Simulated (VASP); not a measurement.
# MnPt with LDA: from relaxation to properties, part 2 of 7

What structure does MnPt take at this level, and what are its properties? The start is a cell from a database of measured crystal structures.

VASP 6.6.1, plane waves and PAW; the level of theory is named at each step.

So far. Step 2 (Magnetic order: ferromagnetic): The run ends ferromagnetic with a largest moment of 3.53 μB, and the mesh shows no gap. Step 3 (Magnetic order: antiferromagnetic, q = (0, 0, 1/2)): The energy lies -36.5 meV an atom from the first pattern. The run ends antiferromagnetic with a largest moment of 3.49 μB, and the mesh shows no gap.

## (4) Magnetic order: antiferromagnetic, q = (1/2, 1/2, 1/2)

Level of this step: LDA, spin-polarised from an antiferromagnetic start; plane waves and PAW (Mn_pv, Pt) (VASP).

Next, a pattern with opposite moments, which needs a doubled cell; q is given in the reciprocal vectors of the primitive cell.

The input, INCAR:

```
SYSTEM = MnPt
PREC = Accurate
ENCUT = 400
EDIFF = 1E-06
NELM = 100
ISMEAR = 1
SIGMA = 0.2
LREAL = .FALSE.
ALGO = Normal
GGA = CA
NBANDS = 31
ISPIN = 2
MAGMOM = 4 -4 0 0
LASPH = .TRUE.
LMAXMIX = 4
LORBIT = 11
LWAVE = .FALSE.
LCHARG = .FALSE.
KPAR = 4
ISIF = 2
```

The input, POSCAR:

```
MnPt
1.0
    5.6600000000      0.0000000000      0.0000000000
    2.8300000000      2.8300000000      0.0000000000
    2.8300000000      0.0000000000      3.6600000000
Mn Pt
2 2
Direct
    0.0000000000      0.0000000000      0.0000000000
    0.5000000000      0.0000000000      0.0000000000
    0.7500000000      0.5000000000      0.5000000000
    0.2500000000      0.5000000000      0.5000000000
```

The input, KPOINTS:

```
Automatic mesh
0
Gamma
8 8 8
0 0 0
```

PAW data sets: Mn_pv and Pt (LDA family, release 64).

Command:

```
$ mpirun -np 4 vasp_std
```

The program printed:

```text
[... set-up lines as in an earlier step ...]
 entering main loop
       N       E                     dE             d eps       ncg     rms          rms(c)
DAV:   1     0.414735825499E+03    0.41474E+03   -0.21679E+04  7764   0.145E+03
DAV:   2    -0.157389121600E+02   -0.43047E+03   -0.40295E+03  7722   0.421E+02
DAV:   3    -0.385192619628E+02   -0.22780E+02   -0.21623E+02  8296   0.107E+02
DAV:   4    -0.389349507928E+02   -0.41569E+00   -0.41424E+00  7995   0.142E+01
DAV:   5    -0.389422637970E+02   -0.73130E-02   -0.73123E-02  8354   0.203E+00    0.221E+01
DAV:   6    -0.389316682533E+02    0.10596E-01   -0.31289E+01  7547   0.563E+01    0.237E+01
DAV:   7    -0.360803074472E+02    0.28514E+01   -0.20222E+01  8571   0.552E+01    0.100E+01
DAV:   8    -0.357681444646E+02    0.31216E+00   -0.16151E+00  7806   0.118E+01    0.455E+00
DAV:   9    -0.357609931556E+02    0.71513E-02   -0.28041E-01  8398   0.452E+00    0.250E+00
DAV:  10    -0.357615738961E+02   -0.58074E-03   -0.42589E-02  7925   0.169E+00    0.131E+00
DAV:  11    -0.357638797096E+02   -0.23058E-02   -0.83929E-03  7929   0.926E-01    0.250E-01
DAV:  12    -0.357641073804E+02   -0.22767E-03   -0.70957E-04  7911   0.233E-01    0.129E-01
DAV:  13    -0.357640974046E+02    0.99757E-05   -0.25791E-04  7797   0.175E-01    0.434E-02
DAV:  14    -0.357641011887E+02   -0.37840E-05   -0.32251E-05  8265   0.417E-02    0.167E-02
DAV:  15    -0.357641010499E+02    0.13876E-06   -0.24267E-06  4823   0.149E-02
   1 F= -.35764101E+02 E0= -.35766811E+02  d E =0.812859E-02  mag=    -0.0000
```

It took 26 s on 4 MPI ranks of Intel Xeon 6975P-C (Granite Rapids), shared host; peak memory 0.92 GiB; 79 s of CPU time.

OUTCAR, selected parts (step 4):

```text
  LATTYP: Found a body centered tetragonal cell.
 ALAT       =     4.0022243815
 C/A-ratio  =     1.8289829111

The static configuration has the point symmetry D_4h.

 Found     59 irreducible k-points:

   k-points           NKPTS =     59   k-points in BZ     NKDIM =     59   number of bands    NBANDS=     31

   dimension x,y,z NGX =    40 NGY =   28 NGZ =   30
   dimension x,y,z NGXF=    80 NGYF=   56 NGZF=   60

   ENCUT  =  400.0 eV  29.40 Ry    5.42 a.u.   9.23  6.53  7.54*2*pi/ulx,y,z

   NELECT =      46.0000    total number of electrons

 E-fermi :   9.2524

 spin component 1
 k-point     1 :       0.0000    0.0000    0.0000
  band No.  band energies     occupation
    ...
     17       7.4591      1.00000
     18       7.4591      1.00000
     19       7.7380      1.00000
     20       8.1194      1.00000
     21       8.1376      1.00000
     22       9.5782     -0.02171
     23      10.3578     -0.00000
     24      10.7249     -0.00000
     25      10.7249     -0.00000
     26      10.7866     -0.00000
    ...

 k-point     2 :       0.1250    0.0000    0.0000
  band No.  band energies     occupation
    ...
     17       7.3286      1.00000
     18       7.5102      1.00000
     19       7.7843      1.00000
     20       8.0705      1.00000
     21       8.1525      1.00000
     22       9.3379      0.17227
     23       9.9911     -0.00000
     24      10.2925     -0.00000
     25      10.7615     -0.00000
     26      10.7806     -0.00000
    ...

 k-point     3 :       0.2500    0.0000    0.0000
  band No.  band energies     occupation
    ...
     19       7.6349      1.00000
     20       8.0153      1.00000
     21       8.1314      1.00000
     22       8.9476      1.02657
     23       9.0015      1.03533
     24      10.0841     -0.00000
     25      10.5430     -0.00000
     26      10.7570     -0.00000
     27      10.9683     -0.00000
     28      12.7987     -0.00000
    ...

 k-point     4 :       0.3750    0.0000    0.0000
  band No.  band energies     occupation
    ...
     19       7.7237      1.00000
     20       7.9133      1.00000
     21       7.9707      1.00000
     22       8.7935      1.00276
     23       8.8272      1.00521
     24       9.8454     -0.00011
     25      10.2352     -0.00000
     26      10.6843     -0.00000
     27      11.0346     -0.00000
     28      11.7036     -0.00000
    ...

  Total       -6.4504622     -6.4504622     -4.9456891      0.0000000      0.0000000      0.0000000
  in kB     -176.2858532   -176.2858532   -135.1616362      0.0000000      0.0000000      0.0000000
  external PRESSURE =    -162.5777809 kB  Pullay stress =       0.0000000 kB

  energy-cutoff  :      400.00
  volume of cell :       58.63
      direct lattice vectors                 reciprocal lattice vectors
     5.660000000  0.000000000  0.000000000     0.176678445 -0.176678445 -0.136612022
     2.830000000  2.830000000  0.000000000     0.000000000  0.353356890  0.000000000
     2.830000000  0.000000000  3.660000000     0.000000000  0.000000000  0.273224044

 POSITION                                       TOTAL-FORCE (eV/Angst)
 -----------------------------------------------------------------------------------
      0.00000      0.00000      0.00000         0.000000     -0.000000     -0.000000
      2.83000      0.00000      0.00000         0.000000     -0.000000     -0.000000
      7.07500      1.41500      1.83000        -0.000000      0.000000      0.000000
      4.24500      1.41500      1.83000        -0.000000     -0.000000     -0.000000
 -----------------------------------------------------------------------------------
    total drift:                                0.000000     -0.000000     -0.000000

  FREE ENERGIE OF THE ION-ELECTRON SYSTEM (eV)
  ---------------------------------------------------
  free  energy   TOTEN  =       -35.7641010499 eV

  energy  without entropy=      -35.7722296357  energy(sigma->0) =      -35.76681058

 total charge
# of ion       s       p       d       tot
------------------------------------------
    1        0.316   6.256   4.980  11.553
    2        0.316   6.256   4.980  11.553
    3        0.706   0.604   8.034   9.344
    4        0.706   0.604   8.034   9.344
--------------------------------------------------
tot          2.045  13.721  26.028  41.794

 magnetization (x)
# of ion       s       p       d       tot
------------------------------------------
    1        0.029   0.018   3.396   3.442
    2       -0.029  -0.018  -3.396  -3.442
    3        0.000   0.000   0.000   0.000
    4        0.000   0.000   0.000   0.000
--------------------------------------------------
tot          0.000   0.000   0.000   0.000

[... 1 part as in an earlier step ...]

[... 6 further parts left out ...]
```

At this level the cell is under a tension of 16.3 GPa, so at these settings it is away from equilibrium.

Numbers from this step:

```
irreducible k points    : 59
free energy (TOTEN)     : -35.76 eV
energy at zero smearing : -35.77 eV
Fermi energy            : 9.252 eV
pressure                : -16.26 GPa
```

Spin moment in the PAW sphere by atom:

| atom | spin moment in the PAW sphere (μB) |
| --- | --- |
| Mn1 | 3.44 |
| Mn2 | -3.44 |
| Pt3 | 0.00 |
| Pt4 | 0.00 |

The energy lies -141.9 meV an atom from the first pattern. The run ends antiferromagnetic with a largest moment of 3.44 μB, and the mesh shows no gap.

## (5) Magnetic order: antiferromagnetic, q = (1/2, 1/2, 0)

Next, a pattern with opposite moments, which needs a doubled cell; q is given in the reciprocal vectors of the primitive cell.

INCAR is that of step 4.

The input, POSCAR:

```
MnPt
1.0
    5.6600000000      0.0000000000      0.0000000000
    2.8300000000      2.8300000000      0.0000000000
    0.0000000000      0.0000000000      3.6600000000
Mn Pt
2 2
Direct
    0.0000000000      0.0000000000      0.0000000000
    0.5000000000      0.0000000000      0.0000000000
    0.0000000000      0.5000000000      0.5000000000
    0.5000000000      0.5000000000      0.5000000000
```

The input, KPOINTS:

```
Automatic mesh
0
Gamma
8 8 6
0 0 0
```

Command:

```
$ mpirun -np 4 vasp_std
```

The program printed:

```text
[... set-up lines as in an earlier step ...]
 entering main loop
       N       E                     dE             d eps       ncg     rms          rms(c)
DAV:   1     0.408469421330E+03    0.40847E+03   -0.21629E+04  7992   0.144E+03
DAV:   2    -0.162324310231E+02   -0.42470E+03   -0.39688E+03  7902   0.417E+02
DAV:   3    -0.389049671741E+02   -0.22673E+02   -0.21391E+02  8335   0.106E+02
DAV:   4    -0.393135508746E+02   -0.40858E+00   -0.40738E+00  8231   0.141E+01
DAV:   5    -0.393207385876E+02   -0.71877E-02   -0.71852E-02  8438   0.201E+00    0.223E+01
DAV:   6    -0.396976125669E+02   -0.37687E+00   -0.31022E+01  7931   0.597E+01    0.276E+01
DAV:   7    -0.361997286553E+02    0.34979E+01   -0.22984E+01  8739   0.586E+01    0.109E+01
DAV:   8    -0.359461510772E+02    0.25358E+00   -0.15206E+00  7969   0.121E+01    0.530E+00
DAV:   9    -0.359159669591E+02    0.30184E-01   -0.26942E-01  8330   0.478E+00    0.281E+00
DAV:  10    -0.359011436342E+02    0.14823E-01   -0.72416E-02  8720   0.268E+00    0.137E+00
DAV:  11    -0.359051524227E+02   -0.40088E-02   -0.10332E-02  8098   0.845E-01    0.448E-01
DAV:  12    -0.359055833752E+02   -0.43095E-03   -0.21023E-03  8414   0.596E-01    0.159E-01
DAV:  13    -0.359055842031E+02   -0.82791E-06   -0.29708E-04  8096   0.193E-01    0.564E-02
DAV:  14    -0.359055881162E+02   -0.39131E-05   -0.67034E-05  8502   0.658E-02    0.174E-02
DAV:  15    -0.359055875620E+02    0.55416E-06   -0.49576E-06  7498   0.177E-02
   1 F= -.35905588E+02 E0= -.35910143E+02  d E =0.136651E-01  mag=    -0.0000
```

Run time: 21 s. Hardware: 4 MPI ranks; peak memory 0.92 GiB.

OUTCAR, selected parts (step 5):

```text
   k-points           NKPTS =     60   k-points in BZ     NKDIM =     60   number of bands    NBANDS=     31

   ENCUT  =  400.0 eV  29.40 Ry    5.42 a.u.   9.23  6.53  5.97*2*pi/ulx,y,z

   NELECT =      46.0000    total number of electrons

 E-fermi :   9.8155

 spin component 1
 k-point     1 :       0.0000    0.0000    0.0000
  band No.  band energies     occupation
    ...
     18       8.3374      1.00000
     19       9.0231      1.00000
     20       9.3817      1.00447
     21       9.3817      1.00447
     22       9.6495      0.99727
     23      10.7146     -0.00000
     24      10.7146     -0.00000
     25      10.8626     -0.00000
     26      10.8987     -0.00000
     27      11.0953     -0.00000
    ...

 k-point     2 :       0.1250    0.0000    0.0000
  band No.  band energies     occupation
    ...
     18       8.3083      1.00000
     19       8.8483      1.00000
     20       8.8682      1.00000
     21       8.9784      1.00000
     22       9.3813      1.00443
     23       9.8339      0.42253
     24      10.5135     -0.00000
     25      10.9162     -0.00000
     26      11.0327     -0.00000
     27      11.2146     -0.00000
    ...

  Total       -6.2439432     -6.2439432     -4.8589013      0.0000000     -0.0000000      0.0000000
  in kB     -170.6418590   -170.6418590   -132.7897970      0.0000000     -0.0000000      0.0000000
  external PRESSURE =    -158.0245050 kB  Pullay stress =       0.0000000 kB

 POSITION                                       TOTAL-FORCE (eV/Angst)
 -----------------------------------------------------------------------------------
      0.00000      0.00000      0.00000         0.000000      0.000000      0.000000
      2.83000      0.00000      0.00000         0.000000      0.000000     -0.000000
      1.41500      1.41500      1.83000        -0.000000     -0.000000      0.000000
      4.24500      1.41500      1.83000         0.000000      0.000000      0.000000
 -----------------------------------------------------------------------------------
    total drift:                                0.000000      0.000000     -0.000000

  FREE ENERGIE OF THE ION-ELECTRON SYSTEM (eV)
  ---------------------------------------------------
  free  energy   TOTEN  =       -35.9055875620 eV

  energy  without entropy=      -35.9192526722  energy(sigma->0) =      -35.91014260

 magnetization (x)
# of ion       s       p       d       tot
------------------------------------------
    1        0.023   0.044   3.457   3.524
    2       -0.023  -0.044  -3.457  -3.524
    3        0.000   0.000   0.000   0.000
    4        0.000   0.000   0.000   0.000
--------------------------------------------------
tot          0.000   0.000  -0.000  -0.000

[... 1 part as in an earlier step ...]

[... 14 further parts left out ...]
```

At this level the cell is under a tension of 15.8 GPa, so at these settings it is away from equilibrium.

Numbers from this step:

```yaml
irreducible_k_points: 60
free_energy_toten: -35.91 eV
energy_at_zero_smearing: -35.91 eV
fermi_energy: 9.816 eV
pressure: -15.80 GPa
```

Spin moment in the PAW sphere by atom:

| atom | spin moment in the PAW sphere (μB) |
| --- | --- |
| Mn1 | 3.52 |
| Mn2 | -3.52 |
| Pt3 | 0.00 |
| Pt4 | 0.00 |

The energy lies -177.7 meV an atom from the first pattern. The run ends antiferromagnetic with a largest moment of 3.52 μB, and the mesh shows no gap.

## (6) The orders side by side

This step: collinear orders at LDA; plane waves and PAW (VASP 6.6.1).

Derived from the runs above.

Patterns, by row:

| start | atoms | energy less that of the first (meV/atom) | largest site moment (μB) | end state |
| --- | --- | --- | --- | --- |
| ferromagnetic | 2 | 0 | 3.53 | ferromagnetic |
| antiferromagnetic, q = (0, 0, 1/2) | 4 | -36.5 | 3.49 | antiferromagnetic |
| antiferromagnetic, q = (1/2, 1/2, 1/2) | 4 | -141.9 | 3.44 | antiferromagnetic |
| antiferromagnetic, q = (1/2, 1/2, 0) | 4 | -177.7 | 3.52 | antiferromagnetic |

The session goes on in the lowest magnetic state found: antiferromagnetic, q = (1/2, 1/2, 0). The next one lies 35.8 meV an atom higher.

[end of part 2 of 7]

[Lines on the potential files, build, host, timing and source positions are cut from VASP's logs without a mark.]

[Logs are printed without paths, hosts, clocks, repeated set-up lines and the standing remarks that a program may print on its own settings, such as how far it seeks lower states.]

[Hosts, paths, dates, database ids (printed as entryN), source tags and the programs' standing remarks are cut or masked in the printed files.]

[A measured line is paired with the nearest computed mode of its activity, which favours agreement.]

[In band tables of VASP the shares of atoms and orbitals are scaled to a sum of 1 inside the atoms' spheres.]
